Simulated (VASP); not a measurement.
# IrOs (Fm-3m) in VASP: notebook

Runs on IrOs. Level: r2SCAN. Tasks: single point, relaxation of cell and atoms.

Everything below comes from runs of VASP 6.6.1. Logs are shortened: lines on timing, memory, paths and dates and some standing lists are left out, and cuts for length are marked.

### 1 The cell of the first run

The structure is cubic, space group Fm-3m (No. 225). The conventional cell has a = 4.859 Å, b = 4.859 Å, c = 4.859 Å, α = 90.00°, β = 90.00°, γ = 90.00°. Within 3.2 Å of Os (site symmetry m-3m) lie 6 Ir at 2.43 Å. Ir (site symmetry m-3m) has 6 Os at 2.43 Å within 3.2 Å.

### 2 Single point, r2SCAN

Contents of POSCAR:

```
IrOs
1.0
    0.0000000000      2.4294217572      2.4294217572
    2.4294217572      0.0000000000      2.4294217572
    2.4294217572      2.4294217572      0.0000000000
Os Ir
1 1
Direct
    0.5000000000      0.5000000000      0.5000000000
    0.0000000000      0.0000000000      0.0000000000
```

Contents of INCAR.step1:

```
  ALGO = Normal
  EDIFF = 1E-4
  ENCUT = 520
  GGA = PE
  ISMEAR = 0
  LASPH = T
  LCHARG = F
  LREAL = F
  LWAVE = T
  NBANDS = 16
  NELM = 80
  PREC = Accurate
  SIGMA = 0.1
```

Contents of INCAR.step2:

```
  ALGO = Normal
  EDIFF = 1E-6
  ENCUT = 520
  ISIF = 2
  ISMEAR = 0
  ISTART = 1
  LASPH = T
  LCHARG = F
  LMIXTAU = T
  LREAL = F
  LWAVE = F
  METAGGA = R2SCAN
  NBANDS = 16
  NELM = 80
  PREC = Accurate
  SIGMA = 0.1
```

Contents of KPOINTS:

```
k-points
0
Gamma
  6 6 6
```

Potentials or basis: VASP PAW PBE potentials, release 64 (Os, Ir).

The run is started by

```
$ cat potpaw_PBE.64/Os/POTCAR potpaw_PBE.64/Ir/POTCAR > POTCAR
$ cp INCAR.step1 INCAR
$ mpirun -np 1 vasp_std > vasp.out
$ cp INCAR.step2 INCAR
$ mpirun -np 1 vasp_std > vasp.out
```

OUTCAR:

```text
EDIFF = 1E-6
   ENCUT = 520
   ISIF = 2
   ISMEAR = 0
   ISTART = 1
   LASPH = T
   LREAL = F
   METAGGA = R2SCAN
   NELM = 80
   PREC = Accurate

 ion  position               nearest neighbor table
   1  0.500  0.500  0.500-   2 2.43   2 2.43   2 2.43   2 2.43   2 2.43   2 2.43
   2  0.000  0.000  0.000-   1 2.43   1 2.43   1 2.43   1 2.43   1 2.43   1 2.43

  LATTYP: Found a face centered cubic cell.
 ALAT       =     4.8588435144

  Lattice vectors:

 A1 = (   0.0000000000,   2.4294217572,   2.4294217572)
 A2 = (   2.4294217572,   0.0000000000,   2.4294217572)
 A3 = (   2.4294217572,   2.4294217572,   0.0000000000)

Analysis of symmetry for initial positions (statically):
=====================================================================
 Subroutine PRICEL returns:
 Original cell was already a primitive cell.

 Routine SETGRP: Setting up the symmetry group for a
 face centered cubic supercell.

 Subroutine GETGRP returns: Found 48 space group operations
 (whereof 48 operations were pure point group operations)
 out of a pool of 48 trial point group operations.

The static configuration has the point symmetry O_h .

Analysis of symmetry for dynamics (positions and initial velocities):
=====================================================================
 Subroutine PRICEL returns:
 Original cell was already a primitive cell.

 Routine SETGRP: Setting up the symmetry group for a
 face centered cubic supercell.

 Subroutine GETGRP returns: Found 48 space group operations
 (whereof 48 operations were pure point group operations)
 out of a pool of 48 trial point group operations.

The dynamic configuration has the point symmetry O_h .

 Subroutine INISYM returns: Found 48 space group operations
 (whereof 48 operations are pure point group operations),
 and found     1 'primitive' translations

----------------------------------------------------------------------------------------

                                     Primitive cell

  volume of cell :      28.6773

  direct lattice vectors                    reciprocal lattice vectors
     0.000000000  2.429421757  2.429421757    -0.205810291  0.205810291  0.205810291
     2.429421757  0.000000000  2.429421757     0.205810291 -0.205810291  0.205810291
     2.429421757  2.429421757  0.000000000     0.205810291  0.205810291 -0.205810291

  length of vectors
     3.435721198  3.435721198  3.435721198     0.356473882  0.356473882  0.356473882

  position of ions in fractional coordinates (direct lattice)
     0.500000000  0.500000000  0.500000000
     0.000000000  0.000000000  0.000000000

  ion indices of the primitive-cell ions
   primitive index   ion index
                 1           1
                 2           2

----------------------------------------------------------------------------------------

 KPOINTS: k-points

Automatic generation of k-mesh.
 Grid dimensions read from file:
 generate k-points for:    6    6    6

 Generating k-lattice:

  Cartesian coordinates                     Fractional coordinates (reciprocal lattice)
    -0.034301715  0.034301715  0.034301715     0.166666667  0.000000000  0.000000000
     0.034301715 -0.034301715  0.034301715     0.000000000  0.166666667  0.000000000
     0.034301715  0.034301715 -0.034301715     0.000000000  0.000000000  0.166666667

  Length of vectors
     0.059412314  0.059412314  0.059412314

  Shift w.r.t. Gamma in fractional coordinates (k-lattice)
     0.000000000  0.000000000  0.000000000

 Subroutine IBZKPT returns following result:
 ===========================================

 Found     16 irreducible k-points:

 Following reciprocal coordinates:
            Coordinates               Weight
  0.000000  0.000000  0.000000      1.000000
  0.166667  0.000000  0.000000      8.000000
  0.333333  0.000000  0.000000      8.000000
  0.500000  0.000000  0.000000      4.000000
  0.166667  0.166667  0.000000      6.000000
  0.333333  0.166667  0.000000     24.000000
[... 8 lines left out ...]
 -0.333333  0.333333  0.166667     24.000000
 -0.333333  0.500000  0.166667     12.000000
   k-points           NKPTS =     16   k-points in BZ     NKDIM =     16   number of bands    NBANDS=     16
   number of dos      NEDOS =    301   number of ions     NIONS =      2
   total plane-waves  NPLWV =  21952
   dimension x,y,z NGX =    28 NGY =   28 NGZ =   28
   dimension x,y,z NGXF=    56 NGYF=   56 NGZF=   56
   ions per type =               1   1
   NGX,Y,Z   is equivalent  to a cutoff of  13.55, 13.55, 13.55 a.u.
   NGXF,Y,Z  is equivalent  to a cutoff of  27.10, 27.10, 27.10 a.u.
 SYSTEM =  unknown system
   PREC   = accura    normal or accurate (medium, high low for compatibility)
   ISTART =      1    job   : 0-new  1-cont  2-samecut
   ICHARG =      0    charge: 1-file 2-atom 10-const
   ISPIN  =      1    spin polarized calculation?
   LNONCOLLINEAR =      F non collinear calculations
   LSORBIT =      F    spin-orbit coupling
   LASPH  =      T    aspherical Exc in radial PAW
   ENCUT  =  520.0 eV  38.22 Ry    6.18 a.u.   6.39  6.39  6.39*2*pi/ulx,y,z
   NELM   =     80;   NELMIN=  2; NELMDL=  0     # of ELM steps
   EDIFF  = 0.1E-05   stopping-criterion for ELM
   LREAL  =      F    real-space projection
   EDIFFG = 0.1E-04   stopping-criterion for IOM
   NSW    =      0    number of steps for IOM
   IBRION =     -1    ionic relax: 0-MD 1-quasi-New 2-CG
   NFREE  =      0    steps in history (QN), initial steepest desc. (CG)
   ISIF   =      2    stress and relaxation
   ISYM   =      2    0-nonsym 1-usesym 2-fastsym
   POTIM  = 0.5000    time-step for ionic-motion
   TEBEG  =    0.0;   TEEND  =   0.0 temperature during run
   PSTRESS=    0.0 pullay stress
   NELECT =      17.0000    total number of electrons
   NUPDOWN=      -1.0000    fix difference up-down
   EMIN   =  10.00;   EMAX   =-10.00  energy-range for DOS
   EFERMI =   0.00;   METHOD = LEGACY
   ISMEAR =     0;   SIGMA  =   0.10  broadening in eV -4-tet -1-fermi 0-gaus
   EFERMI_NEDOS =   21; number of points for ismear=-14 and -15
   IALGO  =     38    algorithm
   IMIX   =      4    mixing-type and parameters
     AMIX     =   0.40;   BMIX     =  1.00
     AMIX_MAG =   1.60;   BMIX_MAG =  1.00
  volume/ion in A,a.u.               =      14.34        96.76
  Fermi-wavevector in a.u.,A,eV,Ry     =   1.375239  2.598825 25.732463  1.891283
  Thomas-Fermi vector in A             =   2.500593
   LORBIT       =      0    0 simple, 1 ext, 2 COOP (PROOUT), +10 PAW based schemes
   METAGGA = R2SCAN    functional components
   LHFCALC =     F    Hartree Fock is set to
   AEXX    =    0.0000 exact exchange contribution
   IVDW    =     0    specifies the selected vdW correction
   LEPSILON=     F    determine dielectric tensor
   LRPA    =     F    only Hartree local field effects (RPA)
 non-spin polarized calculation
 Gauss-broadening in eV      SIGMA  =   0.10
  energy-cutoff  :      520.00
  volume of cell :       28.68
 maximum number of plane-waves:       785
 NGX is ok and might be reduce to    28
   NGX = 13   NGY = 13   NGZ = 13

 number of electron      16.9999999 magnetization

 Free energy of the ion-electron system (eV)
  ---------------------------------------------------
  ext. energy  EPLUGINS =         0.00000000
  ---------------------------------------------------
  free energy    TOTEN  =      -101.83273670 eV

  energy without entropy =     -101.81731747  energy(sigma->0) =     -101.82502709

 E-fermi :   9.5468     XC(G=0): -14.9088

 val. band max:        9.4850549159   @ k =  -0.3333   0.3333   0.0000
 cond. band min:       9.5472480843   @ k =  -0.3333   0.1667   0.0000
 fundamental gap:      0.0621931684
 Fermi energy:         9.5467506559

 k-point     1 :       0.0000    0.0000    0.0000
  band No.  band energies     occupation
      1      -1.5263      2.00000
      2       1.7430      2.00000
      3       1.7430      2.00000
      4       2.5966      2.00000
      5       2.5966      2.00000
      6       2.5966      2.00000
[... 8 lines left out ...]
     15      22.8228      0.00000
     16      27.1286      0.00000

 k-point     2 :       0.1667    0.0000    0.0000
  band No.  band energies     occupation
      1      -0.7116      2.00000
      2       2.2742      2.00000
      3       2.2742      2.00000
      4       2.6891      2.00000
      5       3.1029      2.00000
      6       3.1029      2.00000
[... 8 lines left out ...]
     15      24.6291      0.00000
     16      26.1054      0.00000

 k-point     3 :       0.3333    0.0000    0.0000
  band No.  band energies     occupation
      1       1.4286      2.00000
      2       3.0677      2.00000
      3       3.7869      2.00000
      4       3.7869      2.00000
      5       4.5095      2.00000
      6       4.5095      2.00000
[... 8 lines left out ...]
     15      26.5941      0.00000
     16      26.5941      0.00000

 k-point     4 :       0.5000    0.0000    0.0000
  band No.  band energies     occupation
      1       3.1015      2.00000
      2       3.3789      2.00000
      3       5.3724      2.00000
      4       5.3724      2.00000
      5       6.1171      2.00000
      6       6.1171      2.00000
[... 8 lines left out ...]
     15      26.6546      0.00000
     16      26.6546      0.00000
[... 172 lines left out ...]
 k-point    14 :       0.5000    0.3333    0.1667
  band No.  band energies     occupation
      1       1.8559      2.00000
      2       2.1964      2.00000
      3       3.5470      2.00000
      4       5.0250      2.00000
      5       5.5853      2.00000
      6       5.9507      2.00000
[... 8 lines left out ...]
     15      25.7372      0.00000
     16      27.2536      0.00000

 k-point    15 :      -0.3333    0.3333    0.1667
  band No.  band energies     occupation
      1       2.9620      2.00000
      2       2.9717      2.00000
      3       3.4822      2.00000
      4       3.6198      2.00000
      5       6.2140      2.00000
      6       6.7986      2.00000
[... 8 lines left out ...]
     15      26.7247      0.00000
     16      27.1818      0.00000

 k-point    16 :      -0.3333    0.5000    0.1667
  band No.  band energies     occupation
      1       1.8819      2.00000
      2       2.6146      2.00000
      3       3.3375      2.00000
      4       4.3155      2.00000
      5       4.4818      2.00000
      6       7.5726      2.00000
[... 8 lines left out ...]
     15      26.4859      0.00000
     16      27.6086      0.00000

------------------------ aborting loop because EDIFF is reached ----------------------------------------

  FORCE on cell =-STRESS in cart. coord.  units (eV):
  Direction    XX          YY          ZZ          XY          YZ          ZX
  --------------------------------------------------------------------------------------
  -------------------------------------------------------------------------------------
  Total       10.4828677     10.4828677     10.4828677      0.0000000      0.0000000      0.0000000
  in kB      585.6686033    585.6686033    585.6686033      0.0000000      0.0000000      0.0000000
  external PRESSURE =     585.6686033 kB  Pullay stress =       0.0000000 kB

 VOLUME and BASIS-vectors are now :
 -----------------------------------------------------------------------------
  energy-cutoff  :      520.00
  volume of cell :       28.68
      direct lattice vectors                 reciprocal lattice vectors
     0.000000000  2.429421757  2.429421757    -0.205810291  0.205810291  0.205810291
     2.429421757  0.000000000  2.429421757     0.205810291 -0.205810291  0.205810291
     2.429421757  2.429421757  0.000000000     0.205810291  0.205810291 -0.205810291

 POSITION                                       TOTAL-FORCE (eV/Angst)
 -----------------------------------------------------------------------------------
      2.42942      2.42942      2.42942        -0.000000      0.000000     -0.000000
      0.00000      0.00000      0.00000         0.000000      0.000000      0.000000
 -----------------------------------------------------------------------------------
    total drift:                                0.000000      0.000000      0.000000

  FREE ENERGIE OF THE ION-ELECTRON SYSTEM (eV)
  ---------------------------------------------------
  free  energy   TOTEN  =      -101.8327367021 eV

  energy  without entropy=     -101.8173174688  energy(sigma->0) =     -101.82502709
```

It took 19 s on 1 thread of Intel Xeon 6975P-C (Granite Rapids), shared host; peak memory 0.17 GiB.

Results:

* Free energy: -101.8327 eV
* Pressure: 58.6 GPa
* Band gap on the k mesh: zero (an odd number of electrons rules out a gap without spin polarisation)

Caveat: the k points lie up to 0.37 Å⁻¹ apart, too coarse for converged energies and pressures of a metal; the PAW data sets were made with another functional, which shifts forces and pressure a little; spin-orbit coupling is left out, which moves the levels of the heavy elements.

[end of part 1 of 3]
